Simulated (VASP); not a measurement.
VASP runs on CsCl (CsCl type) share one base input (PBE GGA, plane waves, VASP's PBE PAW potentials (set 64)) and change the settings named in each case.

**KPOINTS**
```
Automatic mesh
0
Gamma
6 6 6
0 0 0
```

File POSCAR:
```
CsCl
4.120
  1.0000000000   0.0000000000   0.0000000000
  0.0000000000   1.0000000000   0.0000000000
  0.0000000000   0.0000000000   1.0000000000
Cs Cl
1 1
direct
  0.0000000000   0.0000000000   0.0000000000
  0.5000000000   0.5000000000   0.5000000000
```

**INCAR**
```
ENCUT  =  400   # plane-wave cut-off (eV)
NELM  =  100
GGA  =  PE   # PBE
EDIFF  =  1E-6
ISIF  =  2   # forces and stress, cell fixed
LMAXMIX  =  4   # l cut-off of mixed one-centre charges
ISMEAR  =  0   # Gaussian
LREAL  =  F
SIGMA  =  0.05
LCHARG  =  F
LWAVE  =  F
ALGO  =  Normal   # blocked Davidson
SYSTEM  =  CsCl
LASPH  =  T
PREC  =  Accurate
```

POTCAR, in this order: Cs_sv Cl (PBE.64 set). Program: vasp_std.

```
change                      E(σ→0) (eV/atom)  −TS (eV)
--------------------------  ----------------  --------
base run                             -3.2629    0.0000
ISMEAR = -1, SIGMA = 0.3             -3.2628   -0.0005
SIGMA = 0.2                          -3.2629    0.0000
ISMEAR = 1                           -3.2629    0.0003
ISMEAR = 2                           -3.2629    0.0000
ISMEAR = 2, SIGMA = 0.3                    ?         ?
SIGMA = 0.1                          -3.2629    0.0000
ISMEAR = -5, SIGMA removed           -3.2629    0.0000
ISMEAR = -4, SIGMA removed           -3.2629    0.0000
```

Q: Complete the blanks.

A: 
- ISMEAR = 2, SIGMA = 0.3, E(σ→0) (eV/atom): -3.2598
- ISMEAR = 2, SIGMA = 0.3, −TS (eV): 0.0231

CsCl is an insulator, so this shift is an artefact of the smearing and no property of the crystal. Methfessel-Paxton occupations (ISMEAR = 1 or 2) can fall below zero or exceed full filling, and in a gapped crystal the result can depend on where in the gap the Fermi level is put. Gaussian smearing with a small width or the tetrahedron method is the safe choice here.

Unless said otherwise, spin-orbit coupling is left out, though it shifts the bands of the heavy elements here.

Left out are runs that ran out of time, are held back, or changed the cell or the kind of run, fixed moments of cells without a moment, rows past the twelfth, gaps on odd meshes, pressures of charged cells and columns that move by less than the noise.

The compound is CsCl in the CsCl type structure. The cell was not relaxed at this level.
